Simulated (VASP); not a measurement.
## LiSiP: a set of VASP runs

How do the results for LiSiP move with the method? The steps: relaxation of the start cell, second relaxation, reference run and self-consistent run (r2SCAN + D4, through ASE). The cell is generated by rule, not measured, and may not be a known phase.

Method: PBE; plane waves and PAW (Li_sv, Si, P), in the first sound run; inputs show where later runs differ, in VASP 6.6.1.

This is a report of a sequence of runs, with most program output left out.

## Step 1: Starting point

Before any relaxation, the start is as follows. Symmetry: Cmmm, No. 65, orthorhombic system. Conventional cell: a = 4.058 Å, b = 4.320 Å, c = 5.445 Å, α = 90.00°, β = 90.00°, γ = 90.00°. Nearest to Li lie 2 Si at 2.72 Å and 4 Li at 2.96 Å. Nearest to Si lie 4 P at 2.03 to 2.16 Å and 2 Li at 2.72 Å. Nearest to P lie 4 Si at 2.03 to 2.16 Å. Farther neighbours are not listed.

## Step 2: Relaxation of the start cell

Properties are meant for the cell that this level of theory prefers, so cell and atoms are relaxed first (ISIF = 3) until forces and stress are small; EDIFFG sets the threshold. PBE, the usual starting point, adds the gradient of the density.

The input, INCAR:

```
SYSTEM = LiSiP
PREC = Accurate
ENCUT = 650
EDIFF = 1E-06
NELM = 100
ISMEAR = -1
SIGMA = 0.05
LREAL = .FALSE.
ALGO = Normal
GGA = PE
LORBIT = 11
LWAVE = .FALSE.
LCHARG = .FALSE.
IBRION = 2
NSW = 60
ISIF = 3
EDIFFG = -0.01
```

The input, POSCAR:

```
LiSiP
1.0
    2.0288322600     -2.1599019800      0.0000000000
    2.0288322600      2.1599019800      0.0000000000
    0.0000000000      0.0000000000      5.4450453500
Li Si P
1 1 1
Direct
    0.5000000000      0.5000000000      0.5000000000
    0.5000000000      0.5000000000      0.0000000000
    0.0000000000      0.0000000000      0.0000000000
```

The input, KPOINTS:

```
Automatic mesh
0
Gamma
8 8 4
0 0 0
```

PAW data sets: Li_sv, Si and P (PBE family, release 64).

Launch:

```bash
$ mpirun -np 1 vasp_std
```

Run time: 2.2 min. Hardware: 1 MPI rank of Intel Xeon 6975P-C (Granite Rapids), shared host; peak memory 0.21 GiB.

The k-mesh is coarse for a metal. After so large a change of volume the plane waves of the start cell no longer fit, so the final stress carries a basis-set error. The run keeps the 8 symmetry operations of its start, so it cannot find a distortion of lower symmetry.

Step by step:

```
step  energy less that of the first step (eV)  largest force (eV/Å)  pressure (GPa)  volume (Å³)
   1                                   0.0000                0.0000           32.85        47.72
   2                                  -1.3757                0.0000           -7.68        72.41
   3                                  -1.7532                0.0000           -1.18        60.95
   4                                  -1.7560                0.0000           -2.20        61.98
   5                                  -1.7562                0.0000           -1.91        61.68
   6                                  -1.8127                0.0000           -1.26        59.87
   7                                  -1.8393                0.0000           -0.49        58.15
   8                                  -1.8415                0.0000           -0.11        57.44
   9                                  -1.8415                0.0000           -0.17        57.55
  10                                  -1.8416                0.0000            0.05        57.37
  11                                  -1.8416                0.0000           -0.01        57.42
```

```
     cell as run  before  after   change
           a (Å)   2.963  3.389  +14.4 %
           b (Å)   2.963  3.389  +14.4 %
           c (Å)   5.445  4.998   -8.2 %
           γ (°)   93.58  89.66   -4.2 %
volume (Å³/atom)   15.91  19.14  +20.3 %
```

Final coordinates:

```cif
data_structure
_symmetry_space_group_name_H-M 'P 1'
_symmetry_Int_Tables_number 1
_cell_length_a 3.3893
_cell_length_b 3.3893
_cell_length_c 4.9984
_cell_angle_alpha 90.000
_cell_angle_beta 90.000
_cell_angle_gamma 89.662
_cell_volume 57.42
loop_
_atom_site_label
_atom_site_type_symbol
_atom_site_fract_x
_atom_site_fract_y
_atom_site_fract_z
_atom_site_occupancy
Li1 Li 0.50000 0.50000 0.50000 1
Si2 Si 0.50000 0.50000 0.00000 1
P3 P 0.00000 0.00000 0.00000 1
```

This step gave:

- electrons: 12
- bands: 10
- irreducible k-points: 63
- symmetry operations: 8
- free energy (TOTEN): -12.30 eV
- energy at zero smearing: -12.29 eV
- Fermi energy: 4.636 eV
- pressure: -0.006403 GPa
- metallic: yes
- SCF cycles over all ionic steps: 80

It ends with forces that vanish by symmetry and a pressure of -0.01 GPa.

## Step 3: Second relaxation

The basis stayed that of the start cell while the cell moved. A rerun from the cell reached resets it; the error of the finite cutoff stays. The mesh changes with the cell too.

INCAR is that of step 2.

The input, POSCAR:

```
LiSiP
1.0
    2.4036855295     -2.3895485927      0.0000000000
    2.4036855295      2.3895485927      0.0000000000
    0.0000000000      0.0000000000      4.9984163395
Li Si P
1 1 1
Direct
    0.5000000000      0.5000000000      0.5000000000
    0.5000000000      0.5000000000      0.0000000000
    0.0000000000      0.0000000000      0.0000000000
```

The input, KPOINTS:

```
Automatic mesh
0
Gamma
7 7 5
0 0 0
```

Launch:

```bash
$ mpirun -np 1 vasp_std
```

The job ended after 36 s (1 MPI rank; peak memory 0.2 GiB).

Relaxation path:

```
step  energy less that of the first step (eV)  largest force (eV/Å)  pressure (GPa)  volume (Å³)
   1                                   0.0000                0.0000            0.41        57.42
   2                                  -0.0011                0.0000            0.05        57.83
   3                                  -0.0011                0.0000            0.00        57.89
   4                                  -0.0011                0.0000           -0.01        57.90
```

```
conventional cell, symmetrised  before  after  change
                         a (Å)   4.779  4.807  +0.6 %
                         b (Å)   4.807  4.820  +0.3 %
                         c (Å)   4.998  4.998  -0.0 %
              volume (Å³/atom)   19.14  19.30  +0.8 %
```

The relaxed structure:

```xyz
3
Lattice="2.4099 -2.4037 0.0000 2.4099 2.4037 0.0000 0.0000 0.0000 4.9977" Properties=species:S:1:pos:R:3 pbc="T T T"
Li    2.4099    0.0000    2.4989
Si    2.4099    0.0000    0.0000
P     0.0000    0.0000    0.0000
```

Numbers from this step:

- irreducible k-points: 48
- free energy (TOTEN): -12.33 eV
- energy at zero smearing: -12.33 eV
- Fermi energy: 4.425 eV
- pressure: -0.007634 GPa
- SCF cycles over all ionic steps: 28

It ends with forces that vanish by symmetry and a pressure of -0.01 GPa.

## Step 4: Reference run

A single point writes out density, ELF and potential.

INCAR: that of step 3 with these lines changed.

```diff
@@ -12,6 +12,5 @@
 LWAVE = .FALSE.
-LCHARG = .FALSE.
-IBRION = 2
-NSW = 60
-ISIF = 3
-EDIFFG = -0.01
+LCHARG = .TRUE.
+ISIF = 2
+LELF = .TRUE.
+LVHAR = .TRUE.
```

The input, POSCAR:

```
LiSiP
1.0
    2.4099144714     -2.4036713035      0.0000000000
    2.4099144714      2.4036713035      0.0000000000
    0.0000000000      0.0000000000      4.9977174181
Li Si P
1 1 1
Direct
    0.5000000000      0.5000000000      0.5000000000
    0.5000000000      0.5000000000      0.0000000000
    0.0000000000      0.0000000000      0.0000000000
```

KPOINTS is that of step 3.

Launch:

```bash
$ mpirun -np 1 vasp_std
```

Elapsed: 18 s, on 1 MPI rank; peak memory 0.19 GiB.

This step gave:

| Quantity | Value |
| --- | --- |
| SCF cycles | 14 |
| pressure | -0.01309 GPa |

Electrostatic potential energy in the ac plane of the cell as run, not the conventional one, at fractional y = 0.500, with atoms of Li and Si within 0.2 Å of it. With pseudopotentials it is smooth inside the atoms' cores, unlike the true potential.

Ten even steps from '_' (-78 eV) to '@' (3 eV), each cell a mean:
```
@@@@@@%%++..______::**%%@@@@
@@@@@@%%##--____..==##@@@@@@
@@@@@@@@%%**==--==##%%@@@@@@
@@@@@@@@@@%%######%%@@@@@@@@
@@@@@@@@@@@@%%%%%%@@@@@@@@@@
@@@@@@@@@@@@@@@@@@@@@@@@@@@@
@@@@@@@@@@@@@@@@@@@@@@@@@@@@
@@@@@@@@@@@@@@@@@@@@@@@@@@@@
@@@@@@@@@@@@@@%%@@@@@@@@@@@@
@@@@@@@@@@%%####%%%%@@@@@@@@
@@@@@@@@%%##++==++%%@@@@@@@@
@@@@@@@@%%**--..--##%%@@@@@@
@@@@@@@@%%**--..--##%%@@@@@@
@@@@@@@@%%##++==++%%@@@@@@@@
@@@@@@@@@@%%####%%%%@@@@@@@@
@@@@@@@@@@@@@@%%@@@@@@@@@@@@
@@@@@@@@@@@@@@@@@@@@@@@@@@@@
@@@@@@@@@@@@@@@@@@@@@@@@@@@@
@@@@@@@@@@@@@@@@@@@@@@@@@@@@
@@@@@@@@@@@@%%%%%%@@@@@@@@@@
@@@@@@@@@@%%######%%@@@@@@@@
@@@@@@@@%%**==--==##%%@@@@@@
@@@@@@%%##--____..==##@@@@@@
@@@@@@%%++..______::**%%@@@@
@@@@@@%%++..______..**%%@@@@
```
Columns run along a (3.4 Å; values clipped at the 3rd and 97th percentile), rows up along c (5.0 Å). Atoms in or near the plane, at fractional coordinates: Li at (0.50, 0.50), Si at (0.50, 0.00).

ELF in the ac plane of the cell as run, not the conventional one, at fractional y = 0.500, with atoms of Li and Si within 0.2 Å of it. It is the smooth field of the valence electrons, not physical close to the nuclei.

Ten even steps from '_' (0.00) to '@' (0.98), each cell a mean:
```
....--++++--::..::==++==::..
....--++**++======++**==::..
....--++**##########**==::..
....--++##%%%%%%%%##**==::..
__..::++##%%%%%%%%%%**==::..
__..::==##%%%%@@%%%%**==::..
__..::==**##########**--::..
__....------::::::------....
____....____________......__
____________..--..__________
__________::%%@@##..________
__________++@@@@@@==________
__________++@@@@@@==________
__________::%%@@##..________
____________..--..__________
____....____________......__
__....------::::::------....
__..::==**##########**--::..
__..::==##%%%%@@%%%%**==::..
__..::++##%%%%%%%%%%**==::..
....--++##%%%%%%%%##**==::..
....--++**##########**==::..
....--++**++======++**==::..
....--++++--::..::==++==::..
....--====--..__..--++==::..
```
Columns run along a (3.4 Å), rows up along c (5.0 Å). Atoms in or near the plane, at fractional coordinates: Li at (0.50, 0.50), Si at (0.50, 0.00).

Valence density in the ac plane of the cell as run, not the conventional one, at fractional y = 0.500, with atoms of Li and Si within 0.2 Å of it. It is the smooth field of the valence electrons, not physical close to the nuclei.

Ten steps, logarithmic in the rise over the least value, from '0' (-0.2 e/Å³) to '9' (9.2 e/Å³), each cell a mean:
```
33334321234333
33334433344333
23333444443333
22333444443332
22233334333322
22223333333222
22222333332222
22222233322222
22222233322222
22222345432222
22222478742222
22223699852222
22223699852222
22222478742222
22222345432222
22222233322222
22222233322222
22222333332222
22223333333222
22233334333322
22333444443332
23333444443333
33334433344333
33334321234333
33334310234333
```
Columns run along a (3.4 Å), rows up along c (5.0 Å). Atoms in or near the plane, at fractional coordinates: Li at (0.50, 0.50), Si at (0.50, 0.00).

In this run the pressure is -0.01 GPa, small enough to go on.

## Step 5: Self-consistent run (r2SCAN + D4, through ASE)

This step: r2SCAN with D4; plane waves and PAW (Li_sv, Si, P); invented cell (VASP 6.6.1).

System of this step: LiSiP. Symmetry: Cmmm, No. 65, orthorhombic system. The conventional cell has a = 4.807 Å, b = 4.820 Å, c = 4.998 Å, α = 90.00°, β = 90.00°, γ = 90.00°. Li has 2 Si at 2.50 Å nearest. Nearest to Si lie 4 P at 2.40 to 2.41 Å and 2 Li at 2.50 Å. Nearest to P lie 4 Si at 2.40 to 2.41 Å. Farther neighbours are not listed.

A single point gives energy, forces and stress at these settings. r2SCAN adds the kinetic-energy density, costs more than a GGA and is run with LASPH. A dispersion term adds the long-range attraction that semilocal functionals lack. D4 lets the coefficients depend on atomic charges too.

The input, run.py:

```python
import numpy as np
from ase.calculators.vasp import Vasp
from ase.io import read
from ase.dft.bandgap import bandgap

atoms = read('LiSiP.cif')

calc = Vasp(
    xc='r2scan',
    pp='PBE',
    prec='Accurate',
    encut=650,
    ediff=1e-06,
    nelm=100,
    ismear=0,
    sigma=0.1,
    lreal=False,
    algo='Normal',
    ivdw=13,
    vdw_s6=1.0,
    vdw_s8=0.6018749,
    vdw_a1=0.51559235,
    vdw_a2=5.77342911,
    lasph=True,
    lorbit=11,
    lwave=False,
    lcharg=False,
    isif=2,
    pp_version='64',
    setups={'Li': '_sv', 'Si': '', 'P': ''},
    kpts=(5, 5, 5),
    gamma=True,
    txt='vasp.out',
)
atoms.calc = calc

print("energy (eV):", round(atoms.get_potential_energy(), 6))
print("Fermi level (eV):", round(calc.get_fermi_level(), 4))
print("forces (eV/A):")
print(np.round(atoms.get_forces(), 4))
print("stress (GPa, Voigt, tension positive):", np.round(atoms.get_stress() * 160.21766, 3))
gap, p1, p2 = bandgap(calc, direct=False)
print("gap on the mesh (eV):", round(gap, 4))
```

The input, LiSiP.cif:

```cif
data_LiSiP
_cell_length_a 4.80734261
_cell_length_b 4.81982894
_cell_length_c 4.99771742
_cell_angle_alpha 90.00000000
_cell_angle_beta 90.00000000
_cell_angle_gamma 90.00000000
_space_group_name_H-M_alt 'Cmmm'
_space_group_name_Hall '-C 2 2'
_space_group_IT_number 65
loop_
_space_group_symop_operation_xyz
'x,y,z'
'-x,-y,-z'
'-x,-y,z'
'x,y,-z'
'x,-y,-z'
'-x,y,z'
'-x,y,-z'
'x,-y,z'
'x+1/2,y+1/2,z'
'-x+1/2,-y+1/2,-z'
'-x+1/2,-y+1/2,z'
'x+1/2,y+1/2,-z'
'x+1/2,-y+1/2,-z'
'-x+1/2,y+1/2,z'
'-x+1/2,y+1/2,-z'
'x+1/2,-y+1/2,z'
loop_
_atom_site_label
_atom_site_type_symbol
_atom_site_symmetry_multiplicity
_atom_site_Wyckoff_symbol
_atom_site_fract_x
_atom_site_fract_y
_atom_site_fract_z
_atom_site_occupancy
Li1 Li 2 c 0.5000000000 0.0000000000 0.5000000000 1
Si1 Si 2 b 0.5000000000 0.0000000000 0.0000000000 1
P1 P 2 a 0.0000000000 0.0000000000 0.0000000000 1
```

Launch:

```bash
$ export ASE_VASP_COMMAND="mpirun -np 1 vasp_std"
$ python run.py
```

The job ended after 2 min (1 MPI rank; peak memory 0.29 GiB).

The PAW data sets were made with PBE, which is usual practice but a small mismatch for other functionals. At this level the cell is under a tension of 2.5 GPa, so at these settings it is away from equilibrium.

This step gave:

```
electrons               : 24
bands                   : 16
irreducible k-points    : 27
free energy (TOTEN)     : -39.80 eV
energy at zero smearing : -39.80 eV
Fermi energy            : 4.635 eV
pressure                : -2.496 GPa
```

The pressure is -2.50 GPa and the largest force 0.000 eV/Å, so the cell is not at a minimum at these settings.

## Step 6: Results

```
relaxed volume (PBE, 7×7×5 mesh)                                         : 19.30 Å³/atom
relaxed conventional cell a, b, c (PBE, 7×7×5 mesh)                      : 3.404, 3.404, 4.998 Å
space group after relaxing, within 0.02 Å (lengths above averaged to it) : P4/mmm (No. 123)
pressure (PBE, 7×7×5 mesh)                                               : -0.0131 GPa
pressure (r2SCAN + D4, 5×5×5 mesh)                                       : -2.50 GPa (xx, yy, zz: -3.23, -3.79, -0.46)
```

What this shows: Total energies from different functionals or data sets have different zeros and can't be compared. Relaxation of the start cell: The cell grew by 20.3 % in volume. Second relaxation: The cell grew by 0.8 % in volume. The k-sampling is coarse for a metal, so the Fermi level, pressures and the shape of the cell carry errors. No search among competing phases was made. All values are for a static lattice at zero temperature.

[Lines on the potential files, build, host, timing and source positions are cut from VASP's logs without a mark.]

[Logs are printed without paths, hosts, clocks, repeated set-up lines and the standing remarks that a program may print on its own settings, such as how far it seeks lower states.]

[Hosts, paths, dates, database ids (printed as entryN), source tags and the programs' standing remarks are cut or masked in the printed files.]

[A measured line is paired with the nearest computed mode of its activity, which favours agreement.]

[In band tables of VASP the shares of atoms and orbitals are scaled to a sum of 1 inside the atoms' spheres.]
